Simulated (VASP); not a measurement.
Write the native input for VASP 6.6.1 that does the following.

```
Task                   : single point
Functional             : PBEsol
Dispersion             : D4
Potentials or basis    : VASP PAW PBE potentials, release 64 (S, W_sv, Se)
Cutoff                 : 520 eV
k mesh                 : 12 × 12 × 1
Occupations            : gaussian, width 0.04 eV
Spin                   : no spin polarisation
Dipole correction      : yes
Further INCAR settings : ALGO = Fast; EDIFF = 1e-07; NBANDS = 20
```

The structure of WSeS lies in POSCAR:

```
WSeS
1.0
    3.1925110286      0.0000000000      0.0000000000
   -1.5962555143      2.7647956526      0.0000000000
    0.0000000000      0.0000000000     21.4000000000
S W Se
1 1 1
Direct
    0.6666666667      0.3333333333      0.3495911162
    0.3333333333      0.6666666667      0.4213893482
    0.6666666667      0.3333333333      0.5013992629
```

The cell was built by a generator and needn't be a form met in nature.

The input as run:

INCAR

```
SYSTEM = WSeS
PREC     = Accurate       ! precision mode
ENCUT    = 520            ! plane-wave cutoff, eV
EDIFF    = 1E-7           ! SCF threshold, eV
ISMEAR   = 0              ! smearing method
SIGMA    = 0.04           ! smearing width, eV
LREAL    = .FALSE.        ! projectors in reciprocal space
LASPH    = .TRUE.         ! aspherical terms in the spheres
NELM     = 100            ! most SCF steps
ALGO     = Fast           ! electronic algorithm
ISIF     = 2              ! what is computed and relaxed
LWAVE    = .FALSE.        ! write WAVECAR
LCHARG   = .FALSE.        ! write CHGCAR
LDIPOL   = .TRUE.       
IDIPOL   = 3            
DIPOL    = 0.5 0.5 0.424
GGA      = PS             ! functional
IVDW     = 13             ! dispersion correction
NBANDS   = 20             ! bands
```

KPOINTS

```
regular mesh
0
G
  12 12 1
  0 0 0
```

Potentials or basis: VASP PAW PBE potentials, release 64 (S, W_sv, Se).

The run is started by

```console
$ cat potpaw_PBE.64/S/POTCAR potpaw_PBE.64/W_sv/POTCAR potpaw_PBE.64/Se/POTCAR > POTCAR
$ mpirun -np 1 vasp_std > vasp.out
```

It gave:

* Largest force: 0.018 eV/Å
* Band gap on the k mesh: 1.81 eV, indirect (least direct gap 1.89 eV)
* Dispersion energy per atom: -0.185 eV

Caveat: the PAW data sets were made with another functional, which shifts forces and pressure a little; spin-orbit coupling is left out, which moves the levels of the heavy elements.

Wall time 47 s on 1 thread of Intel(R) Xeon(R) 6975P-C (Granite Rapids), with other jobs on the host, peak memory 0.33 GiB.
